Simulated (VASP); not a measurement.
Data:

```xyz
72
Lattice="4.8683 -8.4322 0.0000 4.8683 8.4322 0.0000 0.0000 0.0000 10.5563" Properties=species:S:1:pos:R:3 pbc="T T T"
Ga     1.6228    -0.9369     2.6391
Ga     1.6228     0.9369     0.0000
Ga     1.6228    -0.9369     7.9172
Ga     1.6228     0.9369     5.2781
Ga     3.2455     1.8738     2.6391
Ga     3.2455     3.7476     0.0000
Ga     3.2455     1.8738     7.9172
Ga     3.2455     3.7476     5.2781
Ga     4.8683     4.6845     2.6391
Ga     4.8683     6.5584     0.0000
Ga     4.8683     4.6845     7.9172
Ga     4.8683     6.5584     5.2781
Ga     3.2455    -3.7476     2.6391
Ga     3.2455    -1.8738     0.0000
Ga     3.2455    -3.7476     7.9172
Ga     3.2142    -1.8507     5.3255
Ga     4.8835    -0.9373     2.5982
Ga     4.8683     0.9369     0.0000
Ga     4.8683    -0.9369     7.9172
Ga     4.8175     0.9088     5.2781
Ga     6.4911     1.8738     2.6391
Ga     6.4911     3.7476     0.0000
Ga     6.4911     1.8738     7.9172
Ga     6.4911     3.7476     5.2781
Ga     4.8683    -6.5584     2.6391
Ga     4.8683    -4.6845     0.0000
Ga     4.8683    -6.5584     7.9172
Ga     4.8683    -4.6845     5.2781
Ga     6.4911    -3.7476     2.6391
Ga     6.4911    -1.8738     0.0000
Ga     6.4911    -3.7476     7.9172
Ga     6.5295    -1.9025     5.2964
Ga     8.1139    -0.9369     2.6391
Ga     8.1139     0.9369     0.0000
Ga     8.1139    -0.9369     7.9172
Ga     8.1139     0.9369     5.2781
N      1.5910    -0.9249     4.6161
N      1.6228     0.9369     1.9899
N      1.6228    -0.9369     9.9071
N      1.6228     0.9369     7.2680
N      3.2160     1.8907     4.6594
N      3.2455     3.7476     1.9899
N      3.2455     1.8738     9.9071
N      3.2455     3.7476     7.2680
N      4.8683     4.6845     4.6289
N      4.8683     6.5584     1.9899
N      4.8683     4.6845     9.9071
N      4.8683     6.5584     7.2680
N      3.2078    -3.7270     4.6377
N      3.2242    -1.8702     2.0212
N      3.2455    -3.7476     9.9071
N      3.2205    -1.9069     7.2281
N      4.8687     0.9125     1.9811
N      4.8683    -0.9369     9.9071
N      4.8481     0.9427     7.2815
N      6.4640     1.8647     4.6518
N      6.4911     3.7476     1.9899
N      6.4911     1.8738     9.9071
N      6.4911     3.7476     7.2680
N      4.8683    -6.5584     4.6289
N      4.8683    -4.6845     1.9899
N      4.8683    -6.5584     9.9071
N      4.8683    -4.6845     7.2680
N      6.5345    -3.7208     4.6218
N      6.4878    -1.9091     2.0383
N      6.4911    -3.7476     9.9071
N      6.5225    -1.8472     7.2593
N      8.1427    -0.9175     4.5906
N      8.1139     0.9369     1.9899
N      8.1139    -0.9369     9.9071
N      8.1139     0.9369     7.2680
S      4.8827    -0.9537     4.6702
```
Cell charge +2.

All values below come from PBE GGA, VASP's PBE PAW potentials (set 64) (plane waves; VASP). Numerical set-up: PREC = Normal, LREAL = Auto, ISYM = 0, NELECT = 287.0, EDIFF = 1E-5, 400 eV cut-off, 1×1×1 Γ-centred mesh, Gaussian smearing of 0.050 eV, potentials Ga N S. Starting moments (MAGMOM): 72*0.0139. The cell's moment is fixed (NUPDOWN = 1).

At this cut-off the stress carries a Pulay error, which pulls relaxed volumes low. The cell is charged, with a uniform compensating background. The supercell is sampled at Γ alone, which is coarse: total energies, pressure and levels can be off, energies of defects by several tenths of an eV.

Q: The ions are relaxed. What does this cell relax into?

A: 
```xyz
72
Lattice="4.8683 -8.4322 0.0000 4.8683 8.4322 0.0000 0.0000 0.0000 10.5563" Properties=species:S:1:pos:R:3 pbc="T T T"
Ga     1.6198    -0.9388     2.6314
Ga     1.6137     0.9408     0.0192
Ga     1.5972    -0.9226     7.9436
Ga     1.6141     0.9403     5.2877
Ga     3.2440     1.8749     2.6321
Ga     3.2485     3.7488     0.0150
Ga     3.2205     1.8875     7.9436
Ga     3.2441     3.7471     5.2772
Ga     4.8670     4.6837     2.6447
Ga     4.8676     6.5537     0.0156
Ga     4.8670     4.6847     7.9237
Ga     4.8667     6.5587     5.2775
Ga     3.2408    -3.7482     2.6311
Ga     3.2154    -1.8904    10.5045
Ga     3.2438    -3.7744     7.9433
Ga     3.0231    -2.0014     5.3909
Ga     4.8677    -0.9390     2.2896
Ga     4.8661     0.9675    10.5055
Ga     4.8677    -0.9372     7.9184
Ga     4.8660     1.1926     5.3908
Ga     6.4870     1.8744     2.6315
Ga     6.4862     3.7481     0.0148
Ga     6.5131     1.8874     7.9433
Ga     6.4901     3.7469     5.2774
Ga     4.8663    -6.5578     2.6537
Ga     4.8672    -4.6918     0.0194
Ga     4.8665    -6.5573     7.9246
Ga     4.8665    -4.6895     5.2866
Ga     6.4935    -3.7483     2.6315
Ga     6.5195    -1.8907    10.5043
Ga     6.4905    -3.7754     7.9436
Ga     6.7124    -2.0025     5.3909
Ga     8.1150    -0.9392     2.6318
Ga     8.1191     0.9406     0.0193
Ga     8.1373    -0.9228     7.9435
Ga     8.1169     0.9401     5.2868
N      1.5933    -0.9320     4.6219
N      1.6208     0.9363     2.0039
N      1.6046    -0.9267     9.9116
N      1.6200     0.9380     7.2680
N      3.2252     1.8949     4.6218
N      3.2467     3.7474     1.9960
N      3.2269     1.8817     9.9120
N      3.2458     3.7480     7.2628
N      4.8668     4.6843     4.6308
N      4.8672     6.5550     1.9961
N      4.8673     4.6840     9.9084
N      4.8671     6.5569     7.2628
N      3.2332    -3.7734     4.6214
N      3.2117    -1.8924     1.9279
N      3.2447    -3.7674     9.9117
N      3.2219    -1.8858     7.3267
N      4.8656     0.9711     1.9286
N      4.8675    -0.9386     9.9108
N      4.8666     0.9613     7.3264
N      6.5060     1.8949     4.6216
N      6.4870     3.7471     1.9956
N      6.5061     1.8812     9.9117
N      6.4885     3.7483     7.2629
N      4.8657    -6.5575     4.6345
N      4.8672    -4.6828     2.0041
N      4.8667    -6.5577     9.9123
N      4.8668    -4.6842     7.2674
N      6.5003    -3.7737     4.6215
N      6.5228    -1.8926     1.9278
N      6.4900    -3.7675     9.9119
N      6.5125    -1.8866     7.3270
N      8.1402    -0.9326     4.6216
N      8.1111     0.9364     2.0043
N      8.1303    -0.9268     9.9116
N      8.1131     0.9377     7.2675
S      4.8675    -0.9377     4.5875
```
Cell charge +2. The cell ends with 1.00 μB, on the first 30 sites 0.00 0.00 0.00 0.00 0.00 0.00 0.00 0.00 0.00 0.00 0.00 0.00 0.00 0.00 0.00 0.00 0.00 0.00 0.00 0.00 0.00 0.00 0.00 0.00 0.00 0.00 0.00 0.00 0.00 0.00 μB.

Q: How much energy does the relaxation gain?

A: The energy (σ→0) changes by -54.1 meV/atom, in 21 ionic steps.

| step | E(σ→0) (eV) | max force (eV/Å) | pressure (GPa) | volume (Å³) |
|---|---|---|---|---|
| 1 | -430.9285 | 9.648 | -1.45 | 866.68 |
| 2 | -433.3169 | 3.040 | -2.12 | 866.68 |
| 3 | -434.3211 | 1.203 | -2.34 | 866.68 |
| 4 | -434.6989 | 0.514 | -2.53 | 866.68 |
| 5 | -434.6989 | 0.508 | -2.52 | 866.68 |
| 6 | -434.7679 | 0.186 | -2.54 | 866.68 |
| 7 | -434.7732 | 0.286 | -2.56 | 866.68 |
| 8 | -434.7999 | 0.142 | -2.59 | 866.68 |
| 9 | -434.8015 | 0.150 | -2.59 | 866.68 |
| 10 | -434.8125 | 0.096 | -2.58 | 866.68 |
| 11 | -434.8131 | 0.100 | -2.59 | 866.68 |
| 12 | -434.8188 | 0.057 | -2.58 | 866.68 |
| 13 | -434.8191 | 0.057 | -2.58 | 866.68 |
| 14 | -434.8209 | 0.044 | -2.58 | 866.68 |
| 15 | -434.8209 | 0.046 | -2.58 | 866.68 |
| 16 | -434.8216 | 0.034 | -2.59 | 866.68 |
| 17 | -434.8216 | 0.033 | -2.59 | 866.68 |
| 18 | -434.8220 | 0.050 | -2.59 | 866.68 |
| 19 | -434.8220 | 0.050 | -2.59 | 866.68 |
| 20 | -434.8221 | 0.035 | -2.59 | 866.68 |
| 21 | -434.8221 | 0.026 | -2.59 | 866.68 |

The cell is a supercell with a defect, built from GaN (wurtzite): S_N, charge +2.
